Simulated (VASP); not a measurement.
A run of VASP 6.6.1 is set up as follows.

The input INCAR:

```
PREC     = Accurate       # precision mode
ENCUT    = 600            # plane-wave cutoff, eV
EDIFF    = 1E-7           # SCF threshold, eV
ISMEAR   = 0              # smearing method
SIGMA    = 0.1            # smearing width, eV
LREAL    = False          # projectors in reciprocal space
LASPH    = True           # aspherical terms in the spheres
NELM     = 80             # most SCF steps
ALGO     = Normal         # electronic algorithm
ISIF     = 3              # what is computed and relaxed
LWAVE    = False          # write WAVECAR
LCHARG   = False          # write CHGCAR
GGA      = PE             # functional
IBRION   = 2              # ionic algorithm
NSW      = 100            # ionic steps
EDIFFG   = -0.01          # ionic threshold
```

KPOINTS

```
regular mesh
0
Gamma
  8 8 8
```

Contents of POSCAR:

```
TlCuS3
1.0
    4.7246660900      0.0000000000      0.0000000000
    0.0000000000      4.7246660900      0.0000000000
    0.0000000000      0.0000000000      4.7246660900
Tl Cu S
1 1 3
Direct
    0.5000000000      0.5000000000      0.5000000000
    0.0000000000      0.0000000000      0.0000000000
    0.5000000000      0.0000000000      0.0000000000
    0.0000000000      0.5000000000      0.0000000000
    0.0000000000      0.0000000000      0.5000000000
```

Potentials or basis: VASP PAW PBE potentials, release 64 (Tl_d, Cu, S).

The run is started by

```bash
$ cat potpaw_PBE.64/Tl_d/POTCAR potpaw_PBE.64/Cu/POTCAR potpaw_PBE.64/S/POTCAR > POTCAR
$ mpirun -np 1 vasp_std > vasp.out
```

Problem. Predict the relaxed volume.

Solution. 20.77 Å³/atom.

Problem. What does it give for the space group after relaxing (to 0.05 Å)?

Solution. Pm-3m (No. 221).

Problem. Predict the band gap on the k mesh.

Solution. None (metal or under the smearing width).

Final structure:
```
Tl Cu S
1.0
     4.70032    0.00000    0.00000
     0.00000    4.70032    0.00000
     0.00000    0.00000    4.70032
Tl Cu S
1 1 3
Direct
  0.50000 0.50000 0.50000
  0.00000 0.00000 0.00000
  0.50000 0.00000 0.00000
  0.00000 0.50000 0.00000
  0.00000 0.00000 0.50000
```

Caveat: the run has no spin polarisation. With open d or f shells a metallic result of PBE can be an artefact of self-interaction; +U or a hybrid may open a gap.

The PBE cell relaxation behind this (5 atoms in its input) needed 4.3 min of wall time on one MPI rank of AMD EPYC 7R13 (Zen 3). The host was shared, so the time is rough.
